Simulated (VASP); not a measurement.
Ta₅Si₃ (space group I4/mcm): the measured cell of entry 1528331 of the Crystallography Open Database is

Ta₅Si₃ is modelled in the tetragonal space group I4/mcm (No. 140), Pearson symbol tI32. Lattice parameters: a = b = 6.517 Å, c = 11.873 Å, α = β = γ = 90.00°. Si1 on 4a has 8 Ta at 2.705 Å and 2 Ta at 2.968 Å. Si2 on 8h sees 1 Si at 2.304 Å and 8 Ta at 2.576–2.623 Å. Ta1 on 16l is coordinated by 5 Si at 2.615–2.705 Å and 1 Ta at 2.835 Å and 5 Ta at 3.013–3.212 Å and 4 Ta at 3.438 Å. Ta2 on 4c has 4 Si at 2.576 Å and 2 Si at 2.968 Å and 8 Ta at 3.013 Å. (Neighbours: up to the widest gap in distance over summed covalent radii, below 1.35, at either atom; cation-cation and far metal-metal contacts left out.)
(The calculation used a cell of 16 atoms; values per cell refer to that cell.)

Method: LDA (Ceperley-Alder, Perdew-Zunger), VASP's LDA PAW potentials (set 64) (plane waves; VASP). Run with 400 eV cut-off, 8×8×8 Γ-centred mesh, tetrahedra with Blöchl corrections, potentials Si Ta_pv.

The calculation is for a static lattice at zero pressure; the measurement, whose temperature isn't given here, holds thermal and zero-point expansion. The entry's conditions were not checked, so it may have been measured under pressure.

Q: How far does the relaxed conventional cell lie from the measured one?

A: 
|  | measured | computed | difference |
|---|---|---|---|
| a (Å) | 6.517 | 6.471 | -0.7 % |
| c (Å) | 11.873 | 11.741 | -1.1 % |
| V (Å³/atom) | 15.76 | 15.37 | -2.5 % |

The structure comes from a measured Ta5Si3 entry (I4/mcm) of the Crystallography Open Database, whose conditions weren't checked. It was relaxed first. Symmetry was kept, so distortions that lower it aren't found.
